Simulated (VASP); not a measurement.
# KTaS3 (perovskite type (invented)) (Pm-3m) in VASP: further runs

Runs on KTaS3 (perovskite type (invented)). Level: PBE. Tasks: single point, relaxation of cell and atoms.

All numbers are computed with VASP 6.6.1; they aren't measurements. Logs are shortened: lines on timing, memory, paths and dates and some standing lists are left out, and cuts for length are marked.

### 1 The cell of the first run

The structure is cubic, space group Pm-3m (No. 221). Conventional cell: a = 4.866 Å, b = 4.866 Å, c = 4.866 Å, α = 90.00°, β = 90.00°, γ = 90.00°. K (site symmetry m-3m) has 12 S at 3.44 Å and 8 Ta at 4.21 Å within 4.5 Å. Ta (site symmetry m-3m) has 6 S at 2.43 Å within 3.2 Å. S (site symmetry 4/mmm) has 2 Ta at 2.43 Å within 3.2 Å.

### 2 Single point, PBE

Input file INCAR:

```
PREC     = Accurate       # precision mode
ENCUT    = 520            # plane-wave cutoff, eV
EDIFF    = 1E-6           # SCF threshold, eV
ISMEAR   = 0              # smearing method
SIGMA    = 0.1            # smearing width, eV
LREAL    = False          # projectors in reciprocal space
LASPH    = True           # aspherical terms in the spheres
NELM     = 60             # most SCF steps
ALGO     = Normal         # electronic algorithm
ISIF     = 2              # what is computed and relaxed
LWAVE    = False          # write WAVECAR
LCHARG   = False          # write CHGCAR
GGA      = PE             # functional
NBANDS   = 27             # bands
```

Input file KPOINTS:

```
Automatic mesh
0
Gamma
  8 8 8
```

Input file POSCAR:

```
KTaS3
1.0
    4.8656964118      0.0000000000      0.0000000000
    0.0000000000      4.8656964118      0.0000000000
    0.0000000000      0.0000000000      4.8656964118
K Ta S
1 1 3
Direct
    0.0000000000      0.0000000000      0.0000000000
    0.5000000000      0.5000000000      0.5000000000
    0.5000000000      0.5000000000      0.0000000000
    0.5000000000      0.0000000000      0.5000000000
    0.0000000000      0.5000000000      0.5000000000
```

Potentials or basis: VASP PAW PBE potentials, release 64 (K_sv, Ta_pv, S).

Command:

```sh
> cat potpaw_PBE.64/K_sv/POTCAR potpaw_PBE.64/Ta_pv/POTCAR potpaw_PBE.64/S/POTCAR > POTCAR
> mpirun -np 1 vasp_std > vasp.out
```

OUTCAR:

```text
PREC = Accurate
   ENCUT = 520
   EDIFF = 1E-6
   ISMEAR = 0
   LREAL = False
   LASPH = True
   NELM = 60
   ISIF = 2
   GGA = PE

 ion  position               nearest neighbor table
   1  0.000  0.000  0.000-
   2  0.500  0.500  0.500-   3 2.43   4 2.43   5 2.43   3 2.43   4 2.43   5 2.43
   3  0.500  0.500  0.000-   2 2.43   2 2.43
   4  0.500  0.000  0.500-   2 2.43   2 2.43
   5  0.000  0.500  0.500-   2 2.43   2 2.43

  LATTYP: Found a simple cubic cell.
 ALAT       =     4.8656964118

  Lattice vectors:

 A1 = (   4.8656964118,   0.0000000000,   0.0000000000)
 A2 = (   0.0000000000,   4.8656964118,   0.0000000000)
 A3 = (   0.0000000000,   0.0000000000,   4.8656964118)

Analysis of symmetry for initial positions (statically):
=====================================================================
 Subroutine PRICEL returns:
 Original cell was already a primitive cell.

 Routine SETGRP: Setting up the symmetry group for a
 simple cubic supercell.

 Subroutine GETGRP returns: Found 48 space group operations
 (whereof 48 operations were pure point group operations)
 out of a pool of 48 trial point group operations.

The static configuration has the point symmetry O_h .

Analysis of symmetry for dynamics (positions and initial velocities):
=====================================================================
 Subroutine PRICEL returns:
 Original cell was already a primitive cell.

 Routine SETGRP: Setting up the symmetry group for a
 simple cubic supercell.

 Subroutine GETGRP returns: Found 48 space group operations
 (whereof 48 operations were pure point group operations)
 out of a pool of 48 trial point group operations.

The dynamic configuration has the point symmetry O_h .

 Subroutine INISYM returns: Found 48 space group operations
 (whereof 48 operations are pure point group operations),
 and found     1 'primitive' translations

----------------------------------------------------------------------------------------

                                     Primitive cell

  volume of cell :     115.1954

  direct lattice vectors                    reciprocal lattice vectors
     4.865696412  0.000000000  0.000000000     0.205520426  0.000000000  0.000000000
     0.000000000  4.865696412  0.000000000     0.000000000  0.205520426  0.000000000
     0.000000000  0.000000000  4.865696412     0.000000000  0.000000000  0.205520426

  length of vectors
     4.865696412  4.865696412  4.865696412     0.205520426  0.205520426  0.205520426

  position of ions in fractional coordinates (direct lattice)
     0.000000000  0.000000000  0.000000000
     0.500000000  0.500000000  0.500000000
     0.500000000  0.500000000  0.000000000
     0.500000000  0.000000000  0.500000000
     0.000000000  0.500000000  0.500000000

  ion indices of the primitive-cell ions
   primitive index   ion index
                 1           1
                 2           2
                 3           3
                 4           4
                 5           5

----------------------------------------------------------------------------------------

 KPOINTS: Automatic mesh

Automatic generation of k-mesh.
 Grid dimensions read from file:
 generate k-points for:    8    8    8

 Generating k-lattice:

  Cartesian coordinates                     Fractional coordinates (reciprocal lattice)
     0.025690053  0.000000000  0.000000000     0.125000000  0.000000000  0.000000000
     0.000000000  0.025690053  0.000000000     0.000000000  0.125000000  0.000000000
     0.000000000  0.000000000  0.025690053     0.000000000  0.000000000  0.125000000

  Length of vectors
     0.025690053  0.025690053  0.025690053

  Shift w.r.t. Gamma in fractional coordinates (k-lattice)
     0.000000000  0.000000000  0.000000000

 Subroutine IBZKPT returns following result:
 ===========================================

 Found     35 irreducible k-points:

 Following reciprocal coordinates:
            Coordinates               Weight
  0.000000  0.000000  0.000000      1.000000
  0.125000  0.000000  0.000000      6.000000
  0.250000  0.000000  0.000000      6.000000
  0.375000  0.000000  0.000000      6.000000
  0.500000  0.000000  0.000000      3.000000
  0.125000  0.125000  0.000000     12.000000
[... 16 lines left out ...]
  0.375000  0.375000  0.125000     24.000000
  0.500000  0.375000  0.125000     24.000000
 [... further k-points ...]
   k-points           NKPTS =     35   k-points in BZ     NKDIM =     35   number of bands    NBANDS=     27
   number of dos      NEDOS =    301   number of ions     NIONS =      5
   total plane-waves  NPLWV =  46656
   dimension x,y,z NGX =    36 NGY =   36 NGZ =   36
   dimension x,y,z NGXF=    72 NGYF=   72 NGZF=   72
   ions per type =               1   1   3
   NGX,Y,Z   is equivalent  to a cutoff of  12.30, 12.30, 12.30 a.u.
   NGXF,Y,Z  is equivalent  to a cutoff of  24.60, 24.60, 24.60 a.u.
 SYSTEM =  unknown system
   PREC   = accura    normal or accurate (medium, high low for compatibility)
   ISTART =      0    job   : 0-new  1-cont  2-samecut
   ICHARG =      2    charge: 1-file 2-atom 10-const
   ISPIN  =      1    spin polarized calculation?
   LNONCOLLINEAR =      F non collinear calculations
   LSORBIT =      F    spin-orbit coupling
   LASPH  =      T    aspherical Exc in radial PAW
   ENCUT  =  520.0 eV  38.22 Ry    6.18 a.u.   9.05  9.05  9.05*2*pi/ulx,y,z
   NELM   =     60;   NELMIN=  2; NELMDL= -5     # of ELM steps
   EDIFF  = 0.1E-05   stopping-criterion for ELM
   LREAL  =      F    real-space projection
   EDIFFG = 0.1E-04   stopping-criterion for IOM
   NSW    =      0    number of steps for IOM
   IBRION =     -1    ionic relax: 0-MD 1-quasi-New 2-CG
   NFREE  =      0    steps in history (QN), initial steepest desc. (CG)
   ISIF   =      2    stress and relaxation
   ISYM   =      2    0-nonsym 1-usesym 2-fastsym
   POTIM  = 0.5000    time-step for ionic-motion
   TEBEG  =    0.0;   TEEND  =   0.0 temperature during run
   PSTRESS=    0.0 pullay stress
   NELECT =      38.0000    total number of electrons
   NUPDOWN=      -1.0000    fix difference up-down
   EMIN   =  10.00;   EMAX   =-10.00  energy-range for DOS
   EFERMI =   0.00;   METHOD = LEGACY
   ISMEAR =     0;   SIGMA  =   0.10  broadening in eV -4-tet -1-fermi 0-gaus
   EFERMI_NEDOS =   21; number of points for ismear=-14 and -15
   IALGO  =     38    algorithm
   IMIX   =      4    mixing-type and parameters
     AMIX     =   0.40;   BMIX     =  1.00
     AMIX_MAG =   1.60;   BMIX_MAG =  1.00
  volume/ion in A,a.u.               =      23.04       155.48
  Fermi-wavevector in a.u.,A,eV,Ry     =   1.131161  2.137584 17.408992  1.279525
  Thomas-Fermi vector in A             =   2.267859
   LORBIT       =      0    0 simple, 1 ext, 2 COOP (PROOUT), +10 PAW based schemes
   GGA     = PE    functional components
   LHFCALC =     F    Hartree Fock is set to
   AEXX    =    0.0000 exact exchange contribution
   IVDW    =     0    specifies the selected vdW correction
   LEPSILON=     F    determine dielectric tensor
   LRPA    =     F    only Hartree local field effects (RPA)
 non-spin polarized calculation
 Gauss-broadening in eV      SIGMA  =   0.10
  energy-cutoff  :      520.00
  volume of cell :      115.20
 maximum number of plane-waves:      3136
   NGX = 19   NGY = 19   NGZ = 19

 number of electron      37.9999994 magnetization

 Free energy of the ion-electron system (eV)
  ---------------------------------------------------
  ext. energy  EPLUGINS =         0.00000000
  ---------------------------------------------------
  free energy    TOTEN  =       -30.15602051 eV

  energy without entropy =      -30.15149482  energy(sigma->0) =      -30.15375766

 E-fermi :   3.0086     XC(G=0):  -9.3568

 val. band max:        2.9482915860   @ k =   0.5000   0.3750   0.3750
 cond. band min:       3.0434803647   @ k =   0.5000   0.5000   0.0000
 fundamental gap:      0.0951887787
 Fermi energy:         3.0085791817

 k-point     1 :       0.0000    0.0000    0.0000
  band No.  band energies     occupation
      1     -32.5879      2.00000
      2     -32.5879      2.00000
      3     -32.5879      2.00000
      4     -26.3737      2.00000
      5     -10.3950      2.00000
      6      -9.8795      2.00000
[... 19 lines left out ...]
     26       8.0241      0.00000
     27       8.1710      0.00000

 k-point     2 :       0.1250    0.0000    0.0000
  band No.  band energies     occupation
      1     -32.5889      2.00000
      2     -32.5878      2.00000
      3     -32.5878      2.00000
      4     -26.3735      2.00000
      5     -10.3822      2.00000
      6      -9.8786      2.00000
[... 19 lines left out ...]
     26       8.2505      0.00000
     27       8.4133      0.00000

 k-point     3 :       0.2500    0.0000    0.0000
  band No.  band energies     occupation
      1     -32.5914      2.00000
      2     -32.5878      2.00000
      3     -32.5878      2.00000
      4     -26.3731      2.00000
      5     -10.3778      2.00000
      6      -9.8762      2.00000
[... 19 lines left out ...]
     26       8.6000      0.00000
     27       9.0486      0.00000

 k-point     4 :       0.3750    0.0000    0.0000
  band No.  band energies     occupation
      1     -32.5939      2.00000
      2     -32.5877      2.00000
      3     -32.5877      2.00000
      4     -26.3727      2.00000
      5     -10.3968      2.00000
      6      -9.8739      2.00000
[... 19 lines left out ...]
     26       9.1000      0.00000
     27       9.8052      0.00000
[... 516 lines left out ...]
      4     -26.3718      2.00000
      5     -10.1909      2.00000
      6      -9.9448      2.00000
[... 19 lines left out ...]
     26      10.0025      0.00000
     27      10.5187      0.00000

 k-point    23 :       0.3750    0.3750    0.1250
  band No.  band energies     occupation
      1     -32.5937      2.00000
      2     -32.5937      2.00000
      3     -32.5886      2.00000
      4     -26.3716      2.00000
      5     -10.0909      2.00000
      6      -9.9843      2.00000
[... 19 lines left out ...]
     26      10.0405      0.00000
     27      10.4638      0.00000

 k-point    24 :       0.5000    0.3750    0.1250
  band No.  band energies     occupation
      1     -32.5948      2.00000
      2     -32.5937      2.00000
      3     -32.5886      2.00000
      4     -26.3715      2.00000
      5     -10.0599      2.00000
      6      -9.9834      2.00000
[... 19 lines left out ...]
     26      10.2424      0.00000
     27      10.5231      0.00000

 [... further k-points ...]
[... 5 lines left out ...]
  --------------------------------------------------------------------------------------
  -------------------------------------------------------------------------------------
  Total        0.0130772      0.0130772      0.0130772      0.0000000      0.0000000      0.0000000
  in kB        0.1818816      0.1818816      0.1818816      0.0000000      0.0000000      0.0000000
  external PRESSURE =       0.1818816 kB  Pullay stress =       0.0000000 kB

 VOLUME and BASIS-vectors are now :
 -----------------------------------------------------------------------------
  energy-cutoff  :      520.00
  volume of cell :      115.20
      direct lattice vectors                 reciprocal lattice vectors
     4.865696412  0.000000000  0.000000000     0.205520426  0.000000000  0.000000000
     0.000000000  4.865696412  0.000000000     0.000000000  0.205520426  0.000000000
     0.000000000  0.000000000  4.865696412     0.000000000  0.000000000  0.205520426

 POSITION                                       TOTAL-FORCE (eV/Angst)
 -----------------------------------------------------------------------------------
      0.00000      0.00000      0.00000         0.000000      0.000000      0.000000
      2.43285      2.43285      2.43285         0.000000      0.000000      0.000000
      2.43285      2.43285      0.00000         0.000000      0.000000      0.000000
      2.43285      0.00000      2.43285         0.000000      0.000000      0.000000
      0.00000      2.43285      2.43285         0.000000      0.000000      0.000000
 -----------------------------------------------------------------------------------
    total drift:                                0.000000      0.000000      0.000000

  FREE ENERGIE OF THE ION-ELECTRON SYSTEM (eV)
  ---------------------------------------------------
  free  energy   TOTEN  =       -30.1560205144 eV

  energy  without entropy=      -30.1514948151  energy(sigma->0) =      -30.15375766
```

It took 59 s on 1 thread of Intel Xeon Platinum 8488C (Sapphire Rapids), shared host; peak memory 0.27 GiB.

Results:

```
Free energy            : -30.1560 eV
Pressure               : 0.0 GPa
Band gap on the k mesh : zero (bands 19 and 20 overlap by 0.60 eV)
```

Caveat: spin-orbit coupling is left out, which moves the levels of the heavy elements.

### 3 Relaxation of cell and atoms, PBE

This run uses another cell than the first one, of 24.40 Å³/atom.

Input file INCAR:

```
SYSTEM = KTaS3
  ALGO = Normal
  EDIFF = 1E-6
  EDIFFG = -0.005
  ENCUT = 600
  GGA = PE
  IBRION = 2
  ISIF = 3
  ISMEAR = 0
  LASPH = .True.
  LCHARG = .False.
  LREAL = .False.
  LWAVE = .False.
  NELM = 80
  NSW = 100
  PREC = Accurate
  SIGMA = 0.1
```

Input file KPOINTS:

```
k-points
0
Gamma
  8 8 8
  0 0 0
```

POSCAR, as its differences from that of step 2:

```diff
@@ -2,5 +2,5 @@
 1.0
-    4.8656964118      0.0000000000      0.0000000000
-    0.0000000000      4.8656964118      0.0000000000
-    0.0000000000      0.0000000000      4.8656964118
+    4.9600000000      0.0000000000      0.0000000000
+    0.0000000000      4.9600000000      0.0000000000
+    0.0000000000      0.0000000000      4.9600000000
 K Ta S
```

Potentials or basis: VASP PAW PBE potentials, release 64 (K_sv, Ta_pv, S).

Command:

```sh
> cat potpaw_PBE.64/K_sv/POTCAR potpaw_PBE.64/Ta_pv/POTCAR potpaw_PBE.64/S/POTCAR > POTCAR
> mpirun -np 1 vasp_std > vasp.out
```

It took 2.7 min on 1 thread of Intel Xeon Platinum 8488C (Sapphire Rapids), shared host; peak memory 0.33 GiB.

Results (log left out):

```
Free energy                           : -30.1576 eV
Relaxed volume                        : 23.06 Å³/atom
Relaxed cell                          : a = 4.867 Å, b = 4.867 Å, c = 4.867 Å, α = 90.00°, β = 90.00°, γ = 90.00°
Space group after relaxing (to 0.1 Å) : Pm-3m (No. 221)
Energy gained by relaxing             : 18.4 meV/atom
Ionic steps                           : 3
Pressure after relaxing               : 0.0 GPa
Band gap on the k mesh                : zero (bands 19 and 20 overlap by 0.60 eV)
```

The path:
| step | energy change (eV) | largest force (eV/Å) | pressure (GPa) | volume (Å³) |
| --- | --- | --- | --- | --- |
| 1 | 0.0000 | 0.0000 | -4.15 | 122.02 |
| 2 | -0.0527 | 0.0000 | 3.21 | 111.20 |
| 3 | -0.0921 | 0.0000 | -0.01 | 115.28 |

Final structure:
```
K Ta S
1.0
     4.86693    0.00000    0.00000
     0.00000    4.86693    0.00000
     0.00000    0.00000    4.86693
K Ta S
1 1 3
Cartesian
  0.0000 0.0000 0.0000
  2.4335 2.4335 2.4335
  2.4335 2.4335 0.0000
  2.4335 0.0000 2.4335
  0.0000 2.4335 2.4335
```

Levels at points of the mesh, in eV from the Fermi level:
| k point | band 16 | band 17 | band 18 | band 19 | band 20 | band 21 | band 22 | band 23 |
| --- | --- | --- | --- | --- | --- | --- | --- | --- |
| (0.00, 0.00, 0.00) | -1.22 | -0.59 | -0.59 | -0.59 | -0.52 | -0.52 | -0.52 | 1.86 |
| (0.50, 0.00, 0.00) | -2.44 | -1.71 | -0.87 | -0.87 | -0.45 | 1.91 | 2.29 | 2.29 |
| (0.50, 0.50, 0.00) | -2.69 | -1.90 | -1.90 | 0.03 | 2.27 | 2.27 | 2.39 | 2.70 |
| (0.50, 0.50, 0.50) | -4.28 | 0.08 | 0.08 | 0.08 | 2.85 | 2.85 | 2.85 | 4.38 |

Caveat: spin-orbit coupling is left out, which moves the levels of the heavy elements.

The gap in the log of VASP goes by the Fermi energy; the results here count the filled bands.